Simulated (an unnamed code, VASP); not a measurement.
# InO (In2O2 3 layers, AB): VASP beside the unnamed code, part 2 of 2

Wanted: the spread between two codes on one cell, functional and k mesh. The structure shown is the end of the unnamed-code relaxation below.

VASP 6.6.1 and the unnamed code.

So far: The starting structure; the unnamed code: relaxation, PBE with D3(BJ).

### Step 3. VASP: single point, PBE with D3(BJ)

Level of this step: PBE with D3(BJ); plane waves and PAW (O, In_d) (VASP).

The same cell, functional, mesh and smearing now go to VASP, with its own data sets.

Lines of VASP's logs that name or quote its potential files are left out.

Input file INCAR:

```
SYSTEM = InO
PREC = Accurate
ENCUT = 520
EDIFF = 1E-06
NELM = 120
ISMEAR = -1
SIGMA = 0.05
LREAL = .FALSE.
ALGO = Normal
GGA = PE
IVDW = 12
NBANDS = 70
LORBIT = 11
LWAVE = .FALSE.
LCHARG = .FALSE.
ISIF = 2
LDIPOL = .TRUE.
IDIPOL = 3
DIPOL = 0.5 0.5 0.5
LVHAR = .TRUE.
LASPH = .TRUE.
GGA_COMPAT = .FALSE.
NELMDL = -8
KPAR = 2
```

Input file POSCAR:

```
InO
1.0
    3.4862004682      0.0000000000      0.0000000000
   -1.7431002341      3.0191381682      0.0000000000
    0.0000000000      0.0000000000     70.6209120433
O In
6 6
Direct
    0.3333333333      0.6666666667      0.3801221113
    0.3333333333      0.6666666667      0.4417694258
    0.6666666666      0.3333333334      0.4701107172
    0.6666666666      0.3333333334      0.5298892828
    0.3333333333      0.6666666667      0.5582305742
    0.3333333333      0.6666666667      0.6198778887
    1.0000000000      0.0000000000      0.3906997336
    1.0000000000      0.0000000000      0.4309435874
    0.3333333333      0.6666666667      0.4797279534
    0.3333333333      0.6666666667      0.5202720466
    1.0000000000      0.0000000000      0.5690564126
    1.0000000000      0.0000000000      0.6093002664
```

Input file KPOINTS:

```
Automatic mesh
0
Gamma
12 12 1
0 0 0
```

Potentials, in the order of the species: O and In_d (PBE family, release 64).

On the command line:

```
> mpirun -np 2 vasp_std
```

Numbers of over 12 decimals in the logs are rounded to 6 here.

Log:

```text
[banner, memory and clock lines left out]
running    2 mpi-ranks, on    1 nodes
 distrk:  each k-point on    1 cores,    2 groups
 distr:  one band on    1 cores,    1 groups

 POSCAR found type information on POSCAR O In
 POSCAR found :  2 types and      12 ions
 LDA part: xc-table for (Slater+PW92), standard interpolation
|                                                                             |
|           W    W    AA    RRRRR   N    N  II  N    N   GGGG   !!!           |
|           W    W   A  A   R    R  NN   N  II  NN   N  G    G  !!!           |
|           W    W  A    A  R    R  N N  N  II  N N  N  G       !!!           |
|           W WW W  AAAAAA  RRRRR   N  N N  II  N  N N  G  GGG   !            |
|           WW  WW  A    A  R   R   N   NN  II  N   NN  G    G                |
|           W    W  A    A  R    R  N    N  II  N    N   GGGG   !!!           |
|                                                                             |
|     One of the lattice vectors is very long (>50 A), but AMIN is rather     |
|     large. This can spoil convergence since charge sloshing might occur     |
|     along the long lattice vector. If problems with convergence are         |
|     observed, try to decrease AMIN to a smaller value (e.g. 0.01).          |
|     Note: This warning only applies if the self-consistency cycle is        |
|     used.                                                                   |
|                                                                             |

 POSCAR, INCAR and KPOINTS ok, starting setup
 FFT: planning ... GRIDC
 FFT: planning ... GRID_SOFT
 FFT: planning ... GRID
 WAVECAR not read
 entering main loop
       N       E                     dE             d eps       ncg     rms          rms(c)
DAV:   1     0.123272098112E+04    0.12327E+04   -0.50337E+04  2884   0.146E+03
DAV:   2     0.160829082423E+03   -0.10719E+04   -0.10361E+04  3070   0.391E+02
DAV:   3    -0.598709091507E+02   -0.22070E+03   -0.21707E+03  3532   0.207E+02
DAV:   4    -0.703938971035E+02   -0.10523E+02   -0.10428E+02  3344   0.515E+01
DAV:   5    -0.706634782159E+02   -0.26958E+00   -0.26922E+00  3240   0.824E+00
DAV:   6    -0.706798822472E+02   -0.16404E-01   -0.16403E-01  4024   0.183E+00
DAV:   7    -0.706802800716E+02   -0.39782E-03   -0.39782E-03  3992   0.286E-01
DAV:   8    -0.706802968240E+02   -0.16752E-04   -0.16752E-04  4080   0.566E-02    0.230E+01
DAV:   9    -0.587802946675E+02    0.11900E+02   -0.57930E+01  4288   0.548E+01    0.264E+01
DAV:  10    -0.588196765034E+02   -0.39382E-01   -0.67219E+00  2940   0.118E+01    0.849E+00
DAV:  11    -0.584763509873E+02    0.34333E+00   -0.18687E+00  4090   0.763E+00    0.337E+00
DAV:  12    -0.584074466907E+02    0.68904E-01   -0.33903E-01  4224   0.603E+00    0.157E+00
DAV:  13    -0.583975018323E+02    0.99449E-02   -0.55698E-02  4162   0.321E+00    0.110E+00
DAV:  14    -0.583994840760E+02   -0.19822E-02   -0.28124E-02  3868   0.119E+00    0.870E-01
[...]
DAV:  24    -0.583994579218E+02   -0.24694E-04   -0.11322E-06  2058   0.715E-03    0.650E-03
DAV:  25    -0.583994684303E+02   -0.10508E-04   -0.19614E-07  1910   0.393E-03    0.383E-03
DAV:  26    -0.583994815221E+02   -0.13092E-04   -0.38024E-07  1850   0.431E-03    0.784E-04
DAV:  27    -0.583994889880E+02   -0.74659E-05   -0.17307E-07  1858   0.222E-03    0.202E-03
DAV:  28    -0.583994925958E+02   -0.36078E-05   -0.94914E-08  1834   0.153E-03    0.139E-03
DAV:  29    -0.583994944681E+02   -0.18722E-05   -0.56749E-08  1816   0.202E-03    0.142E-03
DAV:  30    -0.583994956715E+02   -0.12034E-05   -0.41160E-08  1808   0.825E-04    0.340E-04
DAV:  31    -0.583994960476E+02   -0.37617E-06   -0.19006E-08  1758   0.603E-04
   1 F= -.60696472E+02 E0= -.60690161E+02  d E =-.126211E-01
```

From OUTCAR (step 3):

```text
ion  position               nearest neighbor table
   1  0.333  0.667  0.380-   7 2.15   7 2.15   7 2.15
   2  0.333  0.667  0.442-   8 2.15   8 2.15   8 2.15   9 2.68
   3  0.667  0.333  0.470-   9 2.12   9 2.12   9 2.12
   4  0.667  0.333  0.530-  10 2.12  10 2.12  10 2.12
   5  0.333  0.667  0.558-  11 2.15  11 2.15  11 2.15  10 2.68
   6  0.333  0.667  0.620-  12 2.15  12 2.15  12 2.15
   7  0.000  0.000  0.391-   1 2.15   1 2.15   1 2.15   8 2.84
   8  0.000  0.000  0.431-   2 2.15   2 2.15   2 2.15   7 2.84   9 3.99   9 3.99   9 3.99
   9  0.333  0.667  0.480-   3 2.12   3 2.12   3 2.12   2 2.68  10 2.86   8 3.99   8 3.99   8 3.99

  LATTYP: Found a hexagonal cell.
 ALAT       =     3.4862004682
 C/A-ratio  =    20.2572722617

 Subroutine GETGRP returns: Found 12 space group operations
 (whereof 12 operations were pure point group operations)

The static configuration has the point symmetry D_3h.

 Found     19 irreducible k-points:

   k-points           NKPTS =     19   k-points in BZ     NKDIM =     19   number of bands    NBANDS=     70

   dimension x,y,z NGX =    28 NGY =   28 NGZ =  540
   dimension x,y,z NGXF=    56 NGYF=   56 NGZF= 1080

   ENCUT  =  520.0 eV  38.22 Ry    6.18 a.u.   6.48  6.48131.31*2*pi/ulx,y,z

   NELECT =     114.0000    total number of electrons

 k-points in reciprocal lattice and weights: Automatic mesh
   0.00000000  0.00000000  0.00000000       0.007
   0.08333333  0.00000000  0.00000000       0.042
   0.16666667  0.00000000  0.00000000       0.042
   0.25000000 -0.00000000  0.00000000       0.042
   0.33333333  0.00000000  0.00000000       0.042
   0.41666667 -0.00000000  0.00000000       0.042
   0.50000000 -0.00000000  0.00000000       0.021
   0.08333333  0.08333333  0.00000000       0.042
   0.16666667  0.08333333  0.00000000       0.083
[...]
0.33333333  0.25000000  0.00000000       0.083
   0.33333333  0.33333333  0.00000000       0.014

 dipolmoment           0.000000      0.000000      0.000000 electrons x Angstroem

 average (electrostatic) potential at core
       1 -77.6380       2 -77.8551       3 -77.4365       4 -77.4365       5 -77.8551
       6 -77.6380       7-103.2329       8-103.3091       9-102.8918      10-102.8918
      11-103.3091      12-103.2329

 E-fermi :  -2.6424

 k-point     1 :       0.0000    0.0000    0.0000
  band No.  band energies     occupation
    ...
     54      -4.7139      2.00000
     55      -4.6648      2.00000
     56      -4.3127      2.00000
     57      -3.5114      2.00000
     58      -3.1914      1.99997
     59      -2.3395      0.00467
     60      -1.4608      0.00000
     61       0.1730      0.00000
     62       0.3318      0.00000
     63       1.2896      0.00000
    ...

 k-point     2 :       0.0833    0.0000    0.0000
  band No.  band energies     occupation
    ...
     54      -4.7606      2.00000
     55      -4.1770      2.00000
     56      -3.9605      2.00000
     57      -3.3247      2.00000
     58      -2.7887      1.89824
     59      -2.2020      0.00030
     60      -1.3127      0.00000
     61       0.3493      0.00000
     62       0.5148      0.00000
     63       1.4842      0.00000
    ...

 k-point     3 :       0.1667    0.0000    0.0000
  band No.  band energies     occupation
    ...
     53      -4.8974      2.00000
     54      -4.8927      2.00000
     55      -3.8044      2.00000
     56      -3.6874      2.00000
     57      -3.1404      1.99991
     58      -1.9854      0.00000
     59      -1.7245      0.00000
     60      -0.9005      0.00000
     61       0.7730      0.00000
     62       0.9648      0.00000
    ...

 Edisp (eV)   -2.29698

  Total       0.51311     0.51311    -0.04097     0.00000     0.00000     0.00000
  in kB       1.10599     1.10599    -0.08830     0.00000     0.00000     0.00000
  external pressure =        0.71 kB  Pullay stress =        0.00 kB

  energy-cutoff  :      520.00
  volume of cell :      743.31
      direct lattice vectors                 reciprocal lattice vectors
     3.486200468  0.000000000  0.000000000     0.286845237  0.165610175  0.000000000
    -1.743100234  3.019138168  0.000000000     0.000000000  0.331220350  0.000000000
     0.000000000  0.000000000 70.620912043     0.000000000  0.000000000  0.014160112

 POSITION                                       TOTAL-FORCE (eV/Angst)
 -----------------------------------------------------------------------------------
     -0.00000      2.01276     26.84457         0.000000      0.000000     -0.034148
     -0.00000      2.01276     31.19816        -0.000000      0.000000      0.041213
      1.74310      1.00638     33.19965        -0.000000      0.000000     -0.030260
      1.74310      1.00638     37.42126        -0.000000      0.000000      0.030260
     -0.00000      2.01276     39.42275        -0.000000      0.000000     -0.041213
     -0.00000      2.01276     43.77634         0.000000      0.000000      0.034148
      0.00000      0.00000     27.59157        -0.000000     -0.000000      0.031907
      0.00000      0.00000     30.43363         0.000000     -0.000000     -0.037377
     -0.00000      2.01276     33.87883        -0.000000      0.000000      0.028012
     -0.00000      2.01276     36.74209        -0.000000      0.000000     -0.028012
      0.00000      0.00000     40.18728         0.000000     -0.000000      0.037377
      0.00000      0.00000     43.02934        -0.000000      0.000000     -0.031907
 -----------------------------------------------------------------------------------
    total drift:                                0.000001     -0.000000     -0.000000

  FREE ENERGIE OF THE ION-ELECTRON SYSTEM (eV)
  ---------------------------------------------------
  free  energy   TOTEN  =       -60.6964718285 eV

  energy  without entropy=      -60.6838507272  energy(sigma->0) =      -60.69016128

 vacuum level on the upper side and lower side of the slab         3.154         3.154

 total charge
# of ion       s       p       d       tot
------------------------------------------
    1        1.571   3.375   0.000   4.946
    2        1.577   3.382   0.000   4.959
    3        1.576   3.399   0.000   4.975
    4        1.576   3.399   0.000   4.975
    5        1.577   3.382   0.000   4.959
    6        1.571   3.375   0.000   4.946
    7        0.789   0.632   9.954  11.375
    8        0.798   0.628   9.949  11.376
    9        0.779   0.649   9.969  11.397
   10        0.779   0.649   9.969  11.397
   11        0.798   0.628   9.949  11.376
   12        0.789   0.632   9.954  11.375
--------------------------------------------------
tot         14.182  24.131  59.745  98.058

[... 3 further parts left out ...]
```

### Step 4. Comparison

Known differences besides the potentials themselves: the unnamed code cuts the interaction across the vacuum, VASP repeats the sheet with a dipole correction (LDIPOL); the cutoff is 420 eV in the unnamed code and 520 eV in VASP. Total energies have different zeros and are not compared.

The largest component of a force difference here is 40 meV/Å. Where the cell holds vacuum, a pressure given here is an average over it and none of the material.

### Step 5. Summary of results

```json
{
  "r.m.s. force difference (single point, PBE with D3(BJ))": "19 meV/Å"
}
```

The r.m.s. force difference is 19 meV/Å (single point, PBE with D3(BJ)), beyond the 12 meV/Å picked in this series as the mark of a large difference. What causes the difference of the single point, PBE with D3(BJ) pair stays open here. How closely two codes agree says nothing of how well the functional describes the real material.

[Lines on the potential files, build, host, timing and source positions are cut from VASP's logs without a mark.]

[Logs are printed without paths, hosts, clocks, repeated set-up lines and the standing remarks that a program may print on its own settings, such as how far it seeks lower states.]

[Hosts, paths, dates, database ids (printed as entryN), source tags and the programs' standing remarks are cut or masked in the printed files.]

[VASP runs that did not converge can be left out without a line of their own.]
